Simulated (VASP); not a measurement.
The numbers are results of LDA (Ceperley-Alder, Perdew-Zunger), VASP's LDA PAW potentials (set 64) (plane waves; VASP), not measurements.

Input for VASP

### POSCAR
```
Mo
1.0
 -1.5571921064   1.5571921064   1.5571921064
  1.5571921064  -1.5571921064   1.5571921064
  1.5571921064   1.5571921064  -1.5571921064
Mo
1
Direct
  0.0000000000   0.0000000000   0.0000000000
```

INCAR:
```
# general
SYSTEM =Mo
PREC   =Accurate
ENCUT  =500
LREAL  =.False.
LASPH  =.True.

# electronic loop
EDIFF  =1E-6
NELM   =100
ALGO   =Normal
LMAXMIX=4

# smearing
ISMEAR =1
SIGMA  =0.1

# ions
IBRION =2
NSW    =40
ISIF   =3
EDIFFG =-0.02

# output
LWAVE  =.False.
LCHARG =.False.
```

File KPOINTS:
```
K-points
0
Gamma
  16 16 16
0 0 0
```

POTCAR, in this order: Mo_sv (LDA.64 set). Program: vasp_std.

Q: Estimate the energy per atom (σ→0), volume per atom, band gap (on the k-mesh).

A: 
| Quantity | Result |
|---|---|
| energy per atom (σ→0) | -12.136 eV/atom |
| band gap (on the k-mesh) | none (metal, semimetal or under 0.01 eV) |
| volume per atom | 15.12 Å³/atom |

File OSZICAR:
```
...
   2 F= -.12135978E+02 E0= -.12136097E+02  d E =0.600469E-04
       N       E                     dE             d eps       ncg     rms          rms(c)
DAV:   1    -0.121369449297E+02   -0.96695E-03   -0.22714E-02  3319   0.221E+00    0.371E-01
DAV:   2    -0.121360938198E+02    0.85111E-03   -0.18382E-03  3301   0.575E-01    0.551E-02
DAV:   3    -0.121360372144E+02    0.56605E-04   -0.26028E-04  3464   0.210E-01    0.583E-02
DAV:   4    -0.121360462057E+02   -0.89913E-05   -0.50067E-06  3290   0.255E-02    0.215E-03
DAV:   5    -0.121360461816E+02    0.24055E-07   -0.41920E-07  1862   0.875E-03
   3 F= -.12136046E+02 E0= -.12136157E+02  d E =-.826846E-05
```

The compound is Mo in the bcc structure. This run relaxes it. Symmetry was kept, so distortions that lower it aren't found.
